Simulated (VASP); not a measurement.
Here is the system:

```xyz
54
Lattice="0.0000 9.0756 9.0756 9.0756 0.0000 9.0756 9.0756 9.0756 0.0000" Properties=species:S:1:pos:R:3 pbc="T T T"
Sn     0.0000     0.0000     0.0000
Sn     3.0252     3.0252     0.0000
Sn     6.0504     6.0504     0.0000
Sn     3.0252     0.0000     3.0252
Sn     6.0504     3.0252     3.0252
Sn     9.0756     6.0504     3.0252
Sn     6.0504     0.0000     6.0504
Sn     9.0756     3.0252     6.0504
Sn    12.1008     6.0504     6.0504
Sn     0.0000     3.0252     3.0252
Sn     3.0252     6.0504     3.0252
Sn     6.0504     9.0756     3.0252
Sn     3.0252     3.0252     6.0504
Sn     6.0504     6.0504     6.0504
Sn     9.0756     9.0756     6.0504
Sn     6.0504     3.0252     9.0756
Sn     9.0756     6.0504     9.0756
Sn    12.1008     9.0756     9.0756
Sn     0.0000     6.0504     6.0504
Sn     3.0252     9.0756     6.0504
Sn     6.0504    12.1008     6.0504
Sn     3.0252     6.0504     9.0756
Sn     6.0504     9.0756     9.0756
Sn     9.0756    12.1008     9.0756
Sn     6.0504     6.0504    12.1008
Sn     9.0756     9.0756    12.1008
Sn    12.1008    12.1008    12.1008
Se     3.0252     3.0252     3.0252
Se     6.0504     6.0504     3.0252
Se     9.0756     9.0756     3.0252
Se     6.0504     3.0252     6.0504
Se     9.0756     6.0504     6.0504
Se    12.1008     9.0756     6.0504
Se     9.0756     3.0252     9.0756
Se    12.1008     6.0504     9.0756
Se    15.1260     9.0756     9.0756
Se     3.0252     6.0504     6.0504
Se     6.0504     9.0756     6.0504
Se     9.0756    12.1008     6.0504
Se     6.0504     6.0504     9.0756
Se     9.0756     9.0756     9.0756
Se    12.1008    12.1008     9.0756
Se     9.0756     6.0504    12.1008
Se    12.1008     9.0756    12.1008
Se    15.1260    12.1008    12.1008
Se     3.0252     9.0756     9.0756
Se     6.0504    12.1008     9.0756
Se     9.0756    15.1260     9.0756
Se     6.0504     9.0756    12.1008
Se     9.0756    12.1008    12.1008
Se    12.1008    15.1260    12.1008
Se     9.0756     9.0756    15.1260
Se    12.1008    12.1008    15.1260
Se    15.1260    15.1260    15.1260
```

Calculation: PBE GGA, VASP's PBE PAW potentials (set 64) (plane waves; VASP). Numerical set-up: PREC = Normal, LREAL = Auto, EDIFF = 1E-5, 400 eV cut-off, 1×1×1 Γ-centred mesh, Gaussian smearing of 0.050 eV, potentials Sn Se.

The supercell is sampled at Γ alone, which is coarse: total energies, pressure and levels can be off, energies of defects by several tenths of an eV.

Q: Give the stress tensor in GPa (positive for a compressed cell).

A: 
```
-1.53   0.00   0.00
 0.00  -1.53   0.00
 0.00   0.00  -1.53
```
The pressure is its mean diagonal, -1.53 GPa.

The cell is a supercell, built from a database entry that may be metastable or hypothetical.
